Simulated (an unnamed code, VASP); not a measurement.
One calculation of CdGe2, two programs

Contents of INCAR:

```
SYSTEM = CdGe2
ALGO = Normal ; EDIFF = 1E-6
EDIFFG = -0.01 ; ENCUT = 600
GGA = PE ; IBRION = 2
ISIF = 3 ; ISMEAR = 0
LASPH = .TRUE. ; LCHARG = .FALSE.
LREAL = .FALSE. ; LWAVE = .FALSE.
NELM = 100 ; NSW = 100
PREC = Accurate ; SIGMA = 0.1
```

File KPOINTS:

```
k-points
0
G
  8 8 8
  0 0 0
```

Contents of POSCAR:

```
CdGe2
1.0
    0.0000000000      4.0584076950      4.0584076950
    4.0584076950      0.0000000000      4.0584076950
    4.0584076950      4.0584076950      0.0000000000
Cd Ge
2 4
Direct
    0.5000000000      0.5000000000      0.5000000000
    0.7500000000      0.7500000000      0.7500000000
    0.1250000000      0.1250000000      0.1250000000
    0.6250000000      0.1250000000      0.1250000000
    0.1250000000      0.1250000000      0.6250000000
    0.1250000000      0.6250000000      0.1250000000
```

Input for the unnamed code:

```yaml
crystal:
  lattice:
    - [0.0, 4.058407695, 4.058407695]
    - [4.058407695, 0.0, 4.058407695]
    - [4.058407695, 4.058407695, 0.0]
  atoms:
    - { symbol: Cd, position: [0.5, 0.5, 0.5] }
    - { symbol: Cd, position: [0.75, 0.75, 0.75] }
    - { symbol: Ge, position: [0.125, 0.125, 0.125] }
    - { symbol: Ge, position: [0.625, 0.125, 0.125] }
    - { symbol: Ge, position: [0.125, 0.125, 0.625] }
    - { symbol: Ge, position: [0.125, 0.625, 0.125] }
basis:
  ecutwfc: 420
kpoints:
  mp_grid: { grid: [8, 8, 8] }
hamiltonian:
  xc: pbe
scf:
  occupations: { method: gaussian, width: 0.1 }
output:
  forces: true
  stress: true
  eigenvalues: true
relax:
  adjacent_minimum: "off"
  f_tol: 0.01
  max_steps: 80
  cell: { stress_tol: 0.05 }
```

Alike in both runs: task relaxation of cell and atoms; functional PBE; k mesh 8 × 8 × 8; occupations gaussian, width 0.1 eV; no spin polarisation.

```csv
,VASP,unnamed code
version,VASP 6.6.1,unnamed code
potentials or method,"VASP PAW PBE potentials, release 64 (Cd, Ge_d)","scalar-relativistic, plane waves, PAW"
plane-wave cutoff (eV),600,420
valence electrons in the cell,80,96
```

|  | VASP | unnamed code | unnamed code less VASP |
| --- | --- | --- | --- |
| gap on the k mesh at the Fermi level, each at its own relaxed structure (eV) | none | none | - |
| relaxed volume (Å³/atom) | 21.65 | 21.61 | -0.036 |
| relaxed cell length with the largest relative difference (Å) | 5.685 | 5.682 | -0.0031 |
| energy change over the relaxation (meV/atom) | -3 | -3 | -0.3 |

A gap of «none» marks a metal or a gap that the smearing closes. The two sets of potentials don't hold the same shells in valence.
